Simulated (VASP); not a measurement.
OSZICAR of a VASP run on Te2W (space group P6_3/mmc):

OSZICAR:
```
       N       E                     dE             d eps       ncg     rms          rms(c)
DAV:   1     0.411690437238E+03    0.41169E+03   -0.23749E+04  1432   0.128E+03
DAV:   2    -0.179636342131E+02   -0.42965E+03   -0.42181E+03  1508   0.351E+02
DAV:   3    -0.429805085429E+02   -0.25017E+02   -0.24822E+02  1525   0.781E+01
DAV:   4    -0.436648211070E+02   -0.68431E+00   -0.68213E+00  1504   0.131E+01
DAV:   5    -0.436881195070E+02   -0.23298E-01   -0.23292E-01  1726   0.246E+00    0.284E+01
DAV:   6    -0.426016876577E+02    0.10864E+01   -0.60494E+00  1475   0.133E+01    0.120E+01
DAV:   7    -0.424307610623E+02    0.17093E+00   -0.41018E+00  1462   0.735E+00    0.502E+00
DAV:   8    -0.422432615946E+02    0.18750E+00   -0.78832E-01  1535   0.428E+00    0.245E+00
DAV:   9    -0.422425799951E+02    0.68160E-03   -0.13822E-01  1662   0.166E+00    0.120E+00
DAV:  10    -0.422397105634E+02    0.28694E-02   -0.35166E-02  1542   0.109E+00    0.308E-01
DAV:  11    -0.422393333830E+02    0.37718E-03   -0.35734E-03  1562   0.309E-01    0.167E-01
DAV:  12    -0.422393097369E+02    0.23646E-04   -0.33716E-04  1673   0.796E-02    0.735E-02
DAV:  13    -0.422393029896E+02    0.67473E-05   -0.56699E-05  1546   0.411E-02    0.311E-02
DAV:  14    -0.422393043025E+02   -0.13129E-05   -0.40667E-06  1506   0.124E-02    0.240E-02
DAV:  15    -0.422393033059E+02    0.99656E-06   -0.12425E-06  1590   0.698E-03    0.961E-03
DAV:  16    -0.422393030952E+02    0.21076E-06   -0.56358E-07  1314   0.353E-03    0.456E-03
DAV:  17    -0.422393031326E+02   -0.37439E-07   -0.12605E-07   935   0.188E-03
   1 F= -.42239303E+02 E0= -.42239303E+02  d E =0.000000E+00
```

### Question
Which electronic solver shows in the log?

### Answer
It is blocked Davidson (ALGO = Normal, or the opening steps of other solvers). The INCAR had ALGO = Normal.

### Question
Can the final energy be trusted as converged?

### Answer
The run converged. It stopped with EDIFF = 1E-7, NELM = 100 (PBEsol GGA, plane waves, VASP's PBE PAW potentials (set 64)). Without a dispersion term in the relaxation, distances and binding between the weakly bound layers, chains or molecules are unreliable, and so is what depends on them.

The structure comes from a computed database's Te2W entry (P6_3/mmc); how it stands against other phases isn't given here. It was relaxed first, which changed the volume by -9 %.
